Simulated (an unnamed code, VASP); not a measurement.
# Be3BiSb (antiperovskite type (invented)): VASP beside the unnamed code, part 2 of 2

Aim: how closely do two programs agree when they are given the same cell, functional and k mesh? The cell is generated by rule, not measured, and may not be a known phase. The cell is taken from a series of runs on this material, whose earlier steps may have relaxed, scaled, displaced or heated it; both programs get it as it stands.

VASP 6.6.1 and the unnamed code.

So far: The starting structure; VASP: relaxation of cell and atoms, PBE.

## Step 3: unnamed code: relaxation of cell and atoms, PBE

Level of this step: the unnamed code beside VASP: Kohn-Sham DFT, plane waves, PBE (unnamed code).

The unnamed code runs on its default PAW (the set named soft_2) files.

The same cell, functional, mesh and smearing now go to the unnamed code, which takes its cutoff from its data sets.

Contents of input.yaml:

```yaml
crystal:
  lattice:
    - [5.194, 0.0, 0.0]
    - [0.0, 5.194, 0.0]
    - [0.0, 0.0, 5.194]
  atoms:
    - { symbol: Bi, position: [0.0, 0.0, 0.0] }
    - { symbol: Sb, position: [0.5, 0.5, 0.5] }
    - { symbol: Be, position: [0.5, 0.5, 0.0] }
    - { symbol: Be, position: [0.5, 0.0, 0.5] }
    - { symbol: Be, position: [0.0, 0.5, 0.5] }
kpoints:
  mp_grid: { grid: [4, 4, 4] }
hamiltonian:
  xc: pbe
scf:
  occupations: { method: gaussian, width: 0.1 }
output:
  forces: true
  stress: true
  eigenvalues: true
relax:
  adjacent_minimum: "off"
  f_tol: 0.05
  max_steps: 80
  cell: { stress_tol: 0.5 }
```

Started as:

```sh
dft run input.yaml --threads 4 --pin off --max-ram 9216MiB --backend cpu --events-out ev --progress --plain --runs-dir out
```

Numbers of over 12 decimals in the logs are rounded to 6 here.

What it wrote:

```text
The last accepted step is kept in <dir> (removed where the run ends without a failure and the disk answers)
Engine: dft, aarch64-unknown-linux-gnu
Pseudopotentials: kind: paw
Pseudopotential: Bi, paw, valence charge 15, recommended cutoff 420 eV (normal), Bi.paw
Pseudopotential: Sb, paw, valence charge 15, recommended cutoff 420 eV (normal), Sb.paw
Pseudopotential: Be, paw, valence charge 2, recommended cutoff 420 eV (normal), Be.paw
Functional definition: PBE
  parameter kappa = 0.804
  parameter beta = 0.066725
  exchange = pbe_x(kappa = kappa, mu = beta*pi^2/3)
  correlation = pbe_c(beta = beta)
Crystal: 5 atoms, lattice volume = 140.122 Å³
Basis set: ecut = 420 eV, 2777 PW (Γ), exchange–correlation on 72×72×72 points (8 copies of the dense FFT grid, shifted against one another)
Bands: 23, of which v1, the nominal top of the filled ones, is band 18 counted from 1 (17 counted from 0)
Symmetry: 48 space group operations
Space group: Pm-3m (ITA 221), of the structure as read, at distance tolerance 5.2e-5 Å
k-points: 10 of 64
Non-local potential: Bi, projectors of the file, l = 0: 2, l = 1: 2, l = 2: 2, l = 3: 2
Non-local potential: Sb, projectors of the file, l = 0: 2, l = 1: 2, l = 2: 2, l = 3: 2
Non-local potential: Be, projectors of the file, l = 0: 2, l = 1: 2, l = 2: 1
PAW form: soft (Blöchl's): semilocal exchange-correlation on the pseudo side does not see the compensation charge
PAW one-centre angular grid: Bi, 590 points (default); XC on 64 Gauss nodes
PAW one-centre angular grid: Sb, 590 points (default); XC on 64 Gauss nodes
PAW one-centre angular grid: Be, 110 points (default); XC on 64 Gauss nodes
Initial density: superposition of atomic densities (neutral atoms: chi_scale 0, normalization atom), corrected by the library's trained network
Initial wavefunctions: pseudopotential atomic-orbital guess
Functional: x = pbe(κ = 0.804, μ = 0.219515), c = pbe(β = 0.066725)
SCF iter   1: F=—  HF=-19152.908808 eV  |F-HF|=—  |Δ(HF+E_count)|=         —  Δρ=3.80e-3  dr2=8.33e-2  ethr=1.77e-3  ⟨swp⟩=7.4  Hψ=1192  notcnv=0
preconditioner: auto → Kerker (q_TF=auto, 2.175 Å⁻¹)  [metal: Δε(μ)=0.051 eV  Ē_g=5.967 eV  σ=0.100 eV  W_gap=0.27  n_scr=26 (ndim 8)  ℏωp=12.5 eV  f_vac=0.000  D(μ)=7.52/eV (n_scr^D=80)]
SCF iter   2: F=—  HF=-19152.897395 eV  |F-HF|=—  |Δ(HF+E_count)|=   1.14e-2  Δρ=1.28e-3  dr2=7.78e-3  ethr=2.31e-4  ⟨swp⟩=1.0  Hψ=310  notcnv=0
SCF iter   3: F=—  HF=-19152.896719 eV  |F-HF|=—  |Δ(HF+E_count)|=   6.75e-4  Δρ=4.10e-4  dr2=4.15e-4  ethr=2.16e-5  ⟨swp⟩=2.0  Hψ=251  notcnv=0  defer=1
SCF iter   4: F=—  HF=-19152.896774 eV  |F-HF|=—  |Δ(HF+E_count)|=   5.44e-5  Δρ=1.21e-4  dr2=2.75e-5  ethr=1.15e-6  ⟨swp⟩=2.0  Hψ=275  notcnv=0  defer=1
SCF iter   5: F=—  HF=-19152.896766 eV  |F-HF|=—  |Δ(HF+E_count)|=   7.97e-6  Δρ=3.48e-5  dr2=3.12e-6  ethr=7.63e-8  ⟨swp⟩=2.0  Hψ=298  notcnv=0  defer=1
SCF iter   6: F=—  HF=-19152.896766 eV  |F-HF|=—  |Δ(HF+E_count)|=   5.27e-7  Δρ=9.71e-6  dr2=2.01e-7  ethr=8.67e-9  ⟨swp⟩=2.4  Hψ=357  notcnv=0  defer=1
SCF iter   7: F=-19152.896766 eV  HF=-19152.896766 eV  |F-HF|=1.23e-8  |Δ(HF+E_count)|=   2.90e-8  Δρ=3.33e-6  dr2=2.32e-8  ethr=2.78e-10  ⟨swp⟩=8.1  Hψ=1202  notcnv=0
SCF 1 converged in 7 iterations: F = -19152.896766 eV  dr2 = 2.32e-8
  greatest PAW one-centre occupation: 0.995 electrons in one spin orbital (limit 2), on the Sb atom at site 1 (counted from 0), in its partial waves of l = 2
relax step   1: F+E_penalty+E_count = -19152.89676628 eV  Δ(F+E_penalty+E_count) = +0.000e0 eV  max|allowed force component| = 2.378e-28 eV/Å  Δτ_max = 0.0000 Å  P = -8.163 GPa  Ω = 140.122 Å³  (7 SCF iters, dr2 threshold 1.00e-7 eV, accepted)
[...]
relax step   2: F+E_penalty+E_count = -19153.77479919 eV  Δ(F+E_penalty+E_count) = -8.780e-1 eV  max|allowed force component| = 1.674e-29 eV/Å  Δτ_max = 0.0000 Å  P = -5.693 GPa  Ω = 120.612 Å³  energy of the carried Pulay correction = +2.575e-3 eV  (6 SCF iters, dr2 threshold 5.00e-7 eV, accepted)
[...]
relax step   3: F+E_penalty+E_count = -19154.09952911 eV  Δ(F+E_penalty+E_count) = -3.247e-1 eV  max|allowed force component| = 5.180e-30 eV/Å  Δτ_max = 0.0000 Å  P = +0.760 GPa  Ω = 103.002 Å³  energy of the carried Pulay correction = +5.255e-3 eV  (6 SCF iters, dr2 threshold 5.00e-7 eV, accepted)
[...]
relax step   4: F+E_penalty+E_count = -19154.10248919 eV  Δ(F+E_penalty+E_count) = -2.960e-3 eV  max|allowed force component| = 1.691e-29 eV/Å  Δτ_max = 0.0000 Å  P = -0.170 GPa  Ω = 104.804 Å³  energy of the carried Pulay correction = +4.963e-3 eV  (5 SCF iters, dr2 threshold 5.00e-7 eV, accepted)
[...]
relax step   5: F+E_penalty+E_count = -19154.09912193 eV  Δ(F+E_penalty+E_count) = +3.367e-3 eV  max|allowed force component| = 3.589e-30 eV/Å  Δτ_max = 0.0000 Å  P = -0.191 GPa  Ω = 104.804 Å³  stress off target by 1.91e-1 GPa  SCF on the basis re-selected at this cell (its energy is not comparable with the rows above)  (4 SCF iters)
basis re-selected at this cell: Δ(F+E_penalty+E_count) = +3.367e-3 eV, ΔP = -0.021 GPa vs the last step (what re-selecting the basis moved, of the pressure what is left beyond the Pulay correction that the steps carried, after the strain that the cell walked since its last selection, with what the two solves' SCF thresholds leave and, on support functions, any second-order correction that the steps lacked; it is no measure of the basis error at this ecutwfc). The dense FFT grid was sized anew with the basis: this SCF ran on 32×32×32 points, the steps before it on 36×36×36, so part of this shift can come from that change (see relax.cell in the input reference). [rest of the remark cut]
SCF converged after 4 iterations
Free energy (F): -19154.099122 eV
Harris-Foulkes:  -19154.099122 eV  (|F-HF|=4.07e-10)
Internal energy: -19154.078062 eV  (E = F + TS)
E sigma→0 (E₀):  -19154.088592 eV
Entropy (-TS):   -0.021060 eV (-4.212 meV/atom)
Fermi energy:    7.589165 eV
--- Per-component energies (eV) ---
  E_band       = -315.754978
  E_kinetic    = 559.173754
  E_local      = -3528.211681  (includes V_loc(G=0)·N_el)
  E_nonlocal   = 938.178169
  E_hartree    = 1399.628421
  E_xc         = -342.567890
  E_vxc        = -294.779552  (∫ρ·V_xc dr)
  E_paw        = -15419.611418  (= ΣΔE_a)
  E_vpaw       = -789.371342  (= ΣTr[D̂ρ^β])
  E_aug_tail   = -0.000449  (compensation charges beyond the density's cutoff)
  E_ewald      = -2760.666967
  E_smearing   = -0.021060  (= −TS)
  E_closure    = -0.000000  (closes the sum)
  Σ components = -19154.099122   (vs F -19154.099122, Δ=0.00e0)
--- Forces (eV/Å), atoms counted from 1 ---
  atom   1  Bi    -0.00000000    -0.00000000     0.00000000
  atom   2  Sb     0.00000000    -0.00000000     0.00000000
  atom   3  Be     0.00000000     0.00000000     0.00000000
  atom   4  Be    -0.00000000     0.00000000     0.00000000
  atom   5  Be    -0.00000000     0.00000000    -0.00000000
  max |Σ_I F_I| component: 3.09e-30 eV/Å
--- Stress (GPa, compression-positive) ---
       -0.190985      -0.000000      -0.000000
       -0.000000      -0.190985       0.000000
       -0.000000       0.000000      -0.190985
  P = ⅓ Tr σ = -0.1910 GPa (-1.910 kbar)
--- Band table (eV; the first three rows and the last of 10) ---
  k-point 0: bands = [... 14 lower, 3.1207, 6.7619, 6.7619, 7.9467, 7.9467, 7.9467, 9.3188, 10.6182, ... 1 higher]
  k-point 1: bands = [... 14 lower, 3.3740, 6.1443, 6.9866, 7.3903, 7.3903, 8.5352, 9.7612, 10.3137, ... 1 higher]
  k-point 2: bands = [... 14 lower, 3.7066, 5.2014, 6.6918, 6.6918, 7.3275, 8.9763, 10.7350, 10.7350, ... 1 higher]
  k-point 9: bands = [... 14 lower, 2.5994, 4.3959, 4.3959, 4.3959, 11.1429, 11.1429, 13.1009, 13.1009, ... 1 higher]
--- Relaxed structure (4 steps of the walk, 4 accepted, 1 SCFs on fresh bases) ---
  F+E_penalty+E_count = -19154.09912193 eV   max|allowed force component| = 3.589e-30 eV/Å   (the final SCF, on the basis selected at the relaxed cell)
  cell:  # Å, volume = 104.8040 Å³
    - [4.714757, 0, 0]
    - [0, 4.714757, 0]
    - [0, 0, 4.714757]
  atoms:
    - { symbol: Bi, position: [0, 0, 0] }
    - { symbol: Sb, position: [0.5, 0.5, 0.5] }
    - { symbol: Be, position: [0.5, 0.5, 0] }
    - { symbol: Be, position: [0.5, 0, 0.5] }
    - { symbol: Be, position: [0, 0.5, 0.5] }
```

Wall time 3.2 s (4 threads of Arm Neoverse V2, shared host); peak memory 0.44 GiB.

Reading the cycles: dr2 is the Hartree energy of the density residual (eV), the measure of convergence; HF is the Harris–Foulkes estimate of the energy, which meets the free energy F at convergence.

## Step 4: Side by side

Known differences besides the potentials themselves: the data sets hold 36 valence electrons in the unnamed code (on its default PAW (the set named soft_2) files) and 26 in VASP; the cutoff is 420 eV in the unnamed code and 600 eV in VASP; the unnamed code adds a Pulay correction to the stress that steers its cell, VASP none. Total energies have different zeros and are not compared.

Both answers:

| quantity | unnamed code | VASP | difference |
| --- | --- | --- | --- |
| volume (Å³) | 104.80 | 104.95 | -0.14 % |
| edge a after relaxation, in the typed setting (Å) | 4.715 | 4.717 | -0.04 % |

## Step 5: Summary of results

```
difference in volume (relaxation of cell and atoms, PBE) : -0.14 %
```

What this shows: The difference in volume is -0.14 % (relaxation of cell and atoms, PBE), within the 1.2 % picked in this series as the mark of a large difference, as far as the stopping tolerances let one tell. The data sets hold unlike numbers of valence electrons (36 in the unnamed code and 26 in VASP), so part of the differences may come from the potentials. Such differences can come from data sets, numerical settings and the points named under the comparisons, not from the functional's error against experiment.

[Lines on the potential files, build, host, timing and source positions are cut from VASP's logs without a mark.]

[Logs are printed without paths, hosts, clocks, repeated set-up lines and the standing remarks that a program may print on its own settings, such as how far it seeks lower states.]

[Hosts, paths, dates, database ids (printed as entryN), source tags and the programs' standing remarks are cut or masked in the printed files.]

[VASP runs that did not converge can be left out without a line of their own.]
